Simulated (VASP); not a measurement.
VASP runs on FeAs2 (space group P1) share one base input (LDA (Ceperley-Alder, Perdew-Zunger), plane waves, VASP's LDA PAW potentials (set 64)) and change the settings named in each case.

### KPOINTS
```
Automatic
0
Gamma
 3 3 5
0 0 0
```

**POSCAR**
```
FeAs2
1
    5.2461000000     0.0000000000     0.0000000000
    0.0000000000     5.9602200000     0.0000000000
    0.0000000000     0.0000000000     2.8738800000
Fe As
2 4
Direct
  0.0047890000  -0.0047950000   0.0028550000
  0.4840050000   0.4997400000   0.4972430000
  0.1862570000   0.3628210000  -0.0164440000
  0.8268400000   0.6398760000   0.0041050000
  0.6744140000   0.1462990000   0.4933260000
  0.3236950000   0.8560580000   0.5189160000
```

**INCAR**
```
ALGO=Normal
EDIFF=1E-6
ENCUT=300
ISIF=2
ISMEAR=-1
LASPH=T
LCHARG=F
LMAXMIX=4
LREAL=F
LWAVE=F
NELM=100
PREC=Accurate
SIGMA=0.01
SYSTEM=FeAs2
```

POTCAR, in this order: Fe As (LDA.64 set). Program: vasp_std.

| change | E(σ→0) (eV/atom) | pressure (GPa) | largest force (eV/Å) |
|---|---|---|---|
| base run | -7.0506 | -5.44 | 1.716 |
| GGA = PS, POTCAR Fe As (PBE.64 set) | -6.6993 | -1.95 | 1.805 |
| GGA_COMPAT = .FALSE., LNONCOLLINEAR = .TRUE., LSORBIT = .TRUE., MAGMOM = 0.0 0.0 0.0 0.0 0.0 0.0 0.0 0.0 0.0 0.0 0.0 0.0 0.0 0.0 0.0 0.0 0.0 0.0, program vasp_ncl | -7.0617 | -5.39 | 1.715 |
| KPOINTS 2×2×3 Γ-centred mesh | -7.0967 | -5.36 | 1.840 |
 Energies of different potentials or functionals have different zeros.  At 300 eV the pressure can carry a Pulay error.

Left out are runs that ran out of time, are held back, or changed the cell or the kind of run, fixed moments of cells without a moment, rows past the twelfth, gaps on odd meshes, pressures of charged cells and columns that move by less than the noise.

The structure comes from a computed database's FeAs2 entry; how it stands against other phases isn't given here. The cell was not relaxed at this level, its atoms were moved at random.
